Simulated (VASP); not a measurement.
# YSb (F-43m) in VASP: notebook

YSb is run at these levels: r2SCAN, PBE; tasks: single point.

Program: VASP 6.6.1. These are calculated values, not measurements. Logs are shortened: lines on timing, memory, paths and dates and some standing lists are left out, and cuts for length are marked.

**1. The cell of the first run**

Symmetry: F-43m, No. 216, cubic system. The conventional cell has a = 7.110 Å, b = 7.110 Å, c = 7.110 Å, α = 90.00°, β = 90.00°, γ = 90.00°. Y (site symmetry -43m) has 4 Sb at 3.08 Å within 4.1 Å. Within 4.1 Å of Sb (site symmetry -43m) lie 4 Y at 3.08 Å.

**2. Single point, r2SCAN (strain +2.5%)**

The input, POSCAR:

```
YSb
1.0
    0.0000000000      3.5549661613      3.5549661613
    3.5549661613      0.0000000000      3.5549661613
    3.5549661613      3.5549661613      0.0000000000
Y Sb
1 1
Direct
    0.0000000000      0.0000000000      0.0000000000
    0.2500000000      0.2500000000      0.2500000000
```

The input, INCAR.step1:

```
SYSTEM = YSb
PREC = Accurate
ENCUT = 550
ISMEAR = 0
SIGMA = 0.01
LREAL = .FALSE.
LASPH = .TRUE.
NELM = 120
NBANDS = 15
GGA = PE
ALGO = Normal
EDIFF = 1E-5
LWAVE = .TRUE.
LCHARG = .FALSE.
GGA_COMPAT = .FALSE.
```

The input, INCAR.step2:

```
SYSTEM = YSb
PREC = Accurate
ENCUT = 550
EDIFF = 1E-6
ISMEAR = 0
SIGMA = 0.01
LREAL = .FALSE.
LASPH = .TRUE.
NELM = 120
ALGO = Normal
ISIF = 2
LWAVE = .FALSE.
LCHARG = .TRUE.
METAGGA = R2SCAN
LMIXTAU = .TRUE.
LELF = .TRUE.
LVHAR = .TRUE.
NBANDS = 15
ISTART = 1
GGA_COMPAT = .FALSE.
```

The input, KPOINTS:

```
Automatic mesh
0
G
  6 6 6
  0 0 0
```

Potentials or basis: VASP PAW PBE potentials, release 64 (Y_sv, Sb).

Run with:

```
> cat potpaw_PBE.64/Y_sv/POTCAR potpaw_PBE.64/Sb/POTCAR > POTCAR
> cp INCAR.step1 INCAR
> mpirun -np 1 vasp_std > vasp.out
> cp INCAR.step2 INCAR
> mpirun -np 1 vasp_std > vasp.out
```

OUTCAR:

```text
SYSTEM = YSb
   PREC = Accurate
   ENCUT = 550
   EDIFF = 1E-6
   ISMEAR = 0
   LREAL = .FALSE.
   LASPH = .TRUE.
   NELM = 120
   ISIF = 2
   METAGGA = R2SCAN
   ISTART = 1

 ion  position               nearest neighbor table
   1  0.000  0.000  0.000-   2 3.08   2 3.08   2 3.08   2 3.08
   2  0.250  0.250  0.250-   1 3.08   1 3.08   1 3.08   1 3.08

  LATTYP: Found a face centered cubic cell.
 ALAT       =     7.1099323226

  Lattice vectors:

 A1 = (   0.0000000000,   3.5549661613,   3.5549661613)
 A2 = (   3.5549661613,   0.0000000000,   3.5549661613)
 A3 = (   3.5549661613,   3.5549661613,   0.0000000000)

Analysis of symmetry for initial positions (statically):
=====================================================================
 Subroutine PRICEL returns:
 Original cell was already a primitive cell.

 Routine SETGRP: Setting up the symmetry group for a
 face centered cubic supercell.

 Subroutine GETGRP returns: Found 24 space group operations
 (whereof 24 operations were pure point group operations)
 out of a pool of 48 trial point group operations.

The static configuration has the point symmetry T_d .

Analysis of symmetry for dynamics (positions and initial velocities):
=====================================================================
 Subroutine PRICEL returns:
 Original cell was already a primitive cell.

 Routine SETGRP: Setting up the symmetry group for a
 face centered cubic supercell.

 Subroutine GETGRP returns: Found 24 space group operations
 (whereof 24 operations were pure point group operations)
 out of a pool of 48 trial point group operations.

The dynamic configuration has the point symmetry T_d .

 Subroutine INISYM returns: Found 24 space group operations
 (whereof 24 operations are pure point group operations),
 and found     1 'primitive' translations

----------------------------------------------------------------------------------------

                                     Primitive cell

  volume of cell :      89.8538

  direct lattice vectors                    reciprocal lattice vectors
     0.000000000  3.554966161  3.554966161    -0.140648315  0.140648315  0.140648315
     3.554966161  0.000000000  3.554966161     0.140648315 -0.140648315  0.140648315
     3.554966161  3.554966161  0.000000000     0.140648315  0.140648315 -0.140648315

  length of vectors
     5.027481359  5.027481359  5.027481359     0.243610027  0.243610027  0.243610027

  position of ions in fractional coordinates (direct lattice)
     0.000000000  0.000000000  0.000000000
     0.250000000  0.250000000  0.250000000

  ion indices of the primitive-cell ions
   primitive index   ion index
                 1           1
                 2           2

----------------------------------------------------------------------------------------

 KPOINTS: Automatic mesh

Automatic generation of k-mesh.
 Grid dimensions read from file:
 generate k-points for:    6    6    6

 Generating k-lattice:

  Cartesian coordinates                     Fractional coordinates (reciprocal lattice)
    -0.023441386  0.023441386  0.023441386     0.166666667  0.000000000  0.000000000
     0.023441386 -0.023441386  0.023441386     0.000000000  0.166666667  0.000000000
     0.023441386  0.023441386 -0.023441386     0.000000000  0.000000000  0.166666667

  Length of vectors
     0.040601671  0.040601671  0.040601671

  Shift w.r.t. Gamma in fractional coordinates (k-lattice)
     0.000000000  0.000000000  0.000000000

 Subroutine IBZKPT returns following result:
 ===========================================

 Found     16 irreducible k-points:

 Following reciprocal coordinates:
            Coordinates               Weight
  0.000000  0.000000  0.000000      1.000000
  0.166667  0.000000  0.000000      8.000000
  0.333333  0.000000  0.000000      8.000000
  0.500000  0.000000  0.000000      4.000000
  0.166667  0.166667  0.000000      6.000000
  0.333333  0.166667  0.000000     24.000000
[... 8 lines left out ...]
 -0.333333  0.333333  0.166667     24.000000
 -0.333333  0.500000  0.166667     12.000000
   k-points           NKPTS =     16   k-points in BZ     NKDIM =     16   number of bands    NBANDS=     15
   number of dos      NEDOS =    301   number of ions     NIONS =      2
   total plane-waves  NPLWV =  64000
   dimension x,y,z NGX =    40 NGY =   40 NGZ =   40
   dimension x,y,z NGXF=    80 NGYF=   80 NGZF=   80
   ions per type =               1   1
   NGX,Y,Z   is equivalent  to a cutoff of  13.23, 13.23, 13.23 a.u.
   NGXF,Y,Z  is equivalent  to a cutoff of  26.45, 26.45, 26.45 a.u.
 SYSTEM =  YSb
   PREC   = accura    normal or accurate (medium, high low for compatibility)
   ISTART =      1    job   : 0-new  1-cont  2-samecut
   ICHARG =      0    charge: 1-file 2-atom 10-const
   ISPIN  =      1    spin polarized calculation?
   LNONCOLLINEAR =      F non collinear calculations
   LSORBIT =      F    spin-orbit coupling
   LASPH  =      T    aspherical Exc in radial PAW
   ENCUT  =  550.0 eV  40.42 Ry    6.36 a.u.   9.61  9.61  9.61*2*pi/ulx,y,z
   NELM   =    120;   NELMIN=  2; NELMDL=  0     # of ELM steps
   EDIFF  = 0.1E-05   stopping-criterion for ELM
   LREAL  =      F    real-space projection
   EDIFFG = 0.1E-04   stopping-criterion for IOM
   NSW    =      0    number of steps for IOM
   IBRION =     -1    ionic relax: 0-MD 1-quasi-New 2-CG
   NFREE  =      0    steps in history (QN), initial steepest desc. (CG)
   ISIF   =      2    stress and relaxation
   ISYM   =      2    0-nonsym 1-usesym 2-fastsym
   POTIM  = 0.5000    time-step for ionic-motion
   TEBEG  =    0.0;   TEEND  =   0.0 temperature during run
   PSTRESS=    0.0 pullay stress
   NELECT =      16.0000    total number of electrons
   NUPDOWN=      -1.0000    fix difference up-down
   EMIN   =  10.00;   EMAX   =-10.00  energy-range for DOS
   EFERMI =   0.00;   METHOD = LEGACY
   ISMEAR =     0;   SIGMA  =   0.01  broadening in eV -4-tet -1-fermi 0-gaus
   EFERMI_NEDOS =   21; number of points for ismear=-14 and -15
   IALGO  =     38    algorithm
   IMIX   =      4    mixing-type and parameters
     AMIX     =   0.40;   BMIX     =  1.00
     AMIX_MAG =   1.60;   BMIX_MAG =  1.00
  volume/ion in A,a.u.               =      44.93       303.18
  Fermi-wavevector in a.u.,A,eV,Ry     =   0.921021  1.740477 11.541536  0.848279
  Thomas-Fermi vector in A             =   2.046391
   LORBIT       =      0    0 simple, 1 ext, 2 COOP (PROOUT), +10 PAW based schemes
   METAGGA = R2SCAN    functional components
   LHFCALC =     F    Hartree Fock is set to
   AEXX    =    0.0000 exact exchange contribution
   IVDW    =     0    specifies the selected vdW correction
   LEPSILON=     F    determine dielectric tensor
   LRPA    =     F    only Hartree local field effects (RPA)
 non-spin polarized calculation
 Gauss-broadening in eV      SIGMA  =   0.01
  energy-cutoff  :      550.00
  volume of cell :       89.85
 maximum number of plane-waves:      2685
 NGX is ok and might be reduce to    40
   NGX = 19   NGY = 19   NGZ = 19

 number of electron      16.0000000 magnetization

 Free energy of the ion-electron system (eV)
  ---------------------------------------------------
  ext. energy  EPLUGINS =         0.00000000
  ---------------------------------------------------
  free energy    TOTEN  =       -47.63649559 eV

  energy without entropy =      -47.63649559  energy(sigma->0) =      -47.63649559

 E-fermi :   1.1568     XC(G=0):  -8.0956

 val. band max:        1.0731465302   @ k =   0.5000   0.5000   0.0000
 cond. band min:       2.8739286458   @ k =   0.5000   0.5000   0.0000
 fundamental gap:      1.8007821156
 Fermi energy:         1.1567624714

 k-point     1 :       0.0000    0.0000    0.0000
  band No.  band energies     occupation
      1     -42.9585      2.00000
      2     -22.2295      2.00000
      3     -22.2295      2.00000
      4     -22.2295      2.00000
      5      -6.8876      2.00000
      6       0.6581      2.00000
      7       0.6581      2.00000
      8       0.6581      2.00000
      9       4.1642      0.00000
     10       4.1642      0.00000
     11       4.2122      0.00000
     12       7.3430      0.00000
     13       7.3430      0.00000
     14       7.3430      0.00000
     15       8.3564      0.00000

 k-point     2 :       0.1667    0.0000    0.0000
  band No.  band energies     occupation
      1     -42.9583      2.00000
      2     -22.2354      2.00000
      3     -22.2304      2.00000
      4     -22.2303      2.00000
      5      -6.7743      2.00000
      6       0.2704      2.00000
      7       0.7188      2.00000
      8       0.7188      2.00000
      9       4.0823      0.00000
     10       4.0823      0.00000
     11       4.9201      0.00000
     12       6.2813      0.00000
     13       7.0845      0.00000
     14       7.0845      0.00000
     15       8.0698      0.00000

 k-point     3 :       0.3333    0.0000    0.0000
  band No.  band energies     occupation
      1     -42.9579      2.00000
      2     -22.2474      2.00000
      3     -22.2321      2.00000
      4     -22.2321      2.00000
      5      -6.5335      2.00000
      6      -0.2677      2.00000
      7       0.8243      2.00000
      8       0.8243      2.00000
      9       4.1422      0.00000
     10       4.1422      0.00000
     11       4.7253      0.00000
     12       5.9387      0.00000
     13       6.2130      0.00000
     14       6.2130      0.00000
     15       8.3942      0.00000
[... 199 lines left out ...]
 k-point    15 :      -0.3333    0.3333    0.1667
  band No.  band energies     occupation
      1     -42.9575      2.00000
      2     -22.2509      2.00000
      3     -22.2402      2.00000
      4     -22.2360      2.00000
      5      -6.2840      2.00000
      6      -0.0952      2.00000
      7       0.2757      2.00000
      8       0.9820      2.00000
      9       3.2129      0.00000
     10       4.0622      0.00000
     11       4.4724      0.00000
     12       5.3088      0.00000
     13       5.7491      0.00000
     14       7.7866      0.00000
     15       8.9656      0.00000

 k-point    16 :      -0.3333    0.5000    0.1667
  band No.  band energies     occupation
      1     -42.9574      2.00000
      2     -22.2518      2.00000
      3     -22.2400      2.00000
      4     -22.2378      2.00000
      5      -6.2420      2.00000
      6      -0.2733      2.00000
      7       0.5228      2.00000
      8       1.0182      2.00000
      9       2.9302      0.00000
     10       4.0122      0.00000
     11       4.5994      0.00000
     12       4.9740      0.00000
     13       5.5774      0.00000
     14       8.2851      0.00000
     15       8.8954      0.00000

------------------------ aborting loop because EDIFF is reached ----------------------------------------

  FORCE on cell =-STRESS in cart. coord.  units (eV):
  Direction    XX          YY          ZZ          XY          YZ          ZX
  --------------------------------------------------------------------------------------
  -------------------------------------------------------------------------------------
  Total       -1.4212678     -1.4212678     -1.4212678     -0.0000000      0.0000000     -0.0000000
  in kB      -25.3425372    -25.3425372    -25.3425372     -0.0000000      0.0000000     -0.0000000
  external PRESSURE =     -25.3425372 kB  Pullay stress =       0.0000000 kB

 VOLUME and BASIS-vectors are now :
 -----------------------------------------------------------------------------
  energy-cutoff  :      550.00
  volume of cell :       89.85
      direct lattice vectors                 reciprocal lattice vectors
     0.000000000  3.554966161  3.554966161    -0.140648315  0.140648315  0.140648315
     3.554966161  0.000000000  3.554966161     0.140648315 -0.140648315  0.140648315
     3.554966161  3.554966161  0.000000000     0.140648315  0.140648315 -0.140648315

 POSITION                                       TOTAL-FORCE (eV/Angst)
 -----------------------------------------------------------------------------------
      0.00000      0.00000      0.00000         0.000000      0.000000      0.000000
      1.77748      1.77748      1.77748        -0.000000     -0.000000     -0.000000
 -----------------------------------------------------------------------------------
    total drift:                                0.000000      0.000000      0.000000

  FREE ENERGIE OF THE ION-ELECTRON SYSTEM (eV)
  ---------------------------------------------------
  free  energy   TOTEN  =       -47.6364955860 eV

  energy  without entropy=      -47.6364955860  energy(sigma->0) =      -47.63649559
```

It took 2.8 min on 1 thread of Intel Xeon 8481C, shared host; peak memory 0.28 GiB.

What came out:

- Free energy: -47.6365 eV
- Pressure: -2.5 GPa
- Band gap on the k mesh: 1.80 eV

Caveat: the cell differs from its parent crystal (strain +2.5%); the structure was generated, so it needn't be the stable form of YSb; the PAW data sets were made with another functional, which shifts forces and pressure a little; spin-orbit coupling is left out, which moves the levels of the heavy elements.

**3. Single point, PBE (strain +2.5%)**

The input, INCAR:

```
SYSTEM = YSb
ALGO     = Normal         ! electronic algorithm
EDIFF    = 1E-6           ! SCF threshold, eV
ENCUT    = 500            ! plane-wave cutoff, eV
GGA      = PE             ! functional
GGA_COMPAT= .FALSE.      
ISIF     = 2              ! what is computed and relaxed
ISMEAR   = 0              ! smearing method
LASPH    = .TRUE.         ! aspherical terms in the spheres
LCHARG   = .TRUE.         ! write CHGCAR
LELF     = .TRUE.         ! ELF
LREAL    = .FALSE.        ! projectors in reciprocal space
LVHAR    = .TRUE.       
LWAVE    = .FALSE.        ! write WAVECAR
NBANDS   = 15             ! bands
NELM     = 120            ! most SCF steps
PREC     = Accurate       ! precision mode
SIGMA    = 0.01           ! smearing width, eV
```

The input, KPOINTS:

```
k-points
0
G
  4 4 4
  0 0 0
```

POSCAR is that of step 2.

Potentials or basis: VASP PAW PBE potentials, release 64 (Y_sv, Sb).

Run with:

```
> cat potpaw_PBE.64/Y_sv/POTCAR potpaw_PBE.64/Sb/POTCAR > POTCAR
> mpirun -np 1 vasp_std > vasp.out
```

It took 21 s on 1 thread of Intel Xeon (Emerald Rapids), shared host; peak memory 0.24 GiB.

The run converged. Its results:

| Quantity | Value |
| --- | --- |
| Free energy | -11.7869 eV |
| Pressure | -2.2 GPa |
| Band gap on the k mesh | 1.51 eV |

Levels at points of the mesh, in eV from the valence-band top:
```tsv
k point	band 6	band 7	band 8	band 9	band 10	band 11
(0.00, 0.00, 0.00)	-0.44	-0.44	-0.44	2.59	2.66	2.66
(0.50, 0.00, 0.00)	-1.56	-0.24	-0.24	2.66	2.87	2.87
(0.50, 0.50, 0.00)	-1.69	0.00	0.00	1.51	2.51	3.19
```

Caveat: the cell differs from its parent crystal (strain +2.5%); the structure was generated, so it needn't be the stable form of YSb; spin-orbit coupling is left out, which moves the levels of the heavy elements. A k mesh can miss the band edges.
